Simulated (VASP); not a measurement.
A convergence study with VASP on AlN (zinc blende): a few settings are varied, all else stays as given below, so the limit is that of these other settings. The cell's lengths are 1 % over those of the tabulated start and one atom is moved, so it is off equilibrium.

```
AlN
1.0
    0.00000     2.21190     2.21190
    2.21190     0.00000     2.21190
    2.21190     2.21190     0.00000
Al N
1 1
Direct
  0.00000   0.00000   0.00000
  0.23630   0.26370   0.26370
```

Computed with PBE GGA, VASP's PBE PAW potentials (set 64) (plane waves; VASP). The last row used: LREAL = Auto, 700 eV cut-off, 8×8×8 Γ-centred mesh, Gaussian smearing of 0.050 eV, potentials Al N.

Gaps are read on the run's mesh, which can miss a band edge.

```
setting                                        E (eV/atom)  pressure (GPa)  gap on the mesh (eV)  plane waves
---------------------------------------------  -----------  --------------  --------------------  -----------
ENCUT = 400, LREAL = .FALSE., PREC = Normal              ?               ?                 3.146          411
ENCUT = 500, LREAL = .FALSE., PREC = Normal        -7.4104           -2.54                 3.140          568
ENCUT = 600, LREAL = .FALSE., PREC = Normal        -7.4109           -2.62                 3.140          740
ENCUT = 700, LREAL = .FALSE., PREC = Normal        -7.4125           -2.61                 3.141          941
ENCUT = 500, LREAL = .FALSE., PREC = Accurate      -7.4104           -2.54                 3.140          568
ENCUT = 600, LREAL = .FALSE., PREC = Accurate      -7.4109           -2.62                 3.140          740
ENCUT = 400, LREAL = Auto, PREC = Normal           -7.4111           -5.86                 3.146          411
ENCUT = 500, LREAL = Auto, PREC = Normal           -7.4105           -2.92                 3.140          568
ENCUT = 600, LREAL = Auto, PREC = Normal           -7.4108           -2.31                 3.140          740
ENCUT = 700, LREAL = Auto, PREC = Normal           -7.4131           -2.49                 3.141          941
ENCUT = 400, LREAL = Auto, PREC = Accurate         -7.4103           -5.87                 3.145          411
ENCUT = 500, LREAL = Auto, PREC = Accurate         -7.4106           -2.54                 3.140          568
ENCUT = 600, LREAL = Auto, PREC = Accurate         -7.4110           -2.62                 3.140          740
ENCUT = 700, LREAL = Auto, PREC = Accurate               ?               ?                 3.141          941
```

Task: Fill in the missing entries.

Result: 
- ENCUT = 700, LREAL = Auto, PREC = Accurate, E (eV/atom): -7.4126
- ENCUT = 700, LREAL = Auto, PREC = Accurate, pressure (GPa): -2.64
- ENCUT = 400, LREAL = .FALSE., PREC = Normal, E (eV/atom): -7.4107
- ENCUT = 400, LREAL = .FALSE., PREC = Normal, pressure (GPa): -5.83

Left out are rungs that failed or repeat a setting and relaxations that didn't move; long series are thinned to 24 rows.

The compound is AlN in the zinc blende structure, a metastable form; wurtzite is the usual one. The cell was not relaxed at this level, it is distorted from the ideal structure.
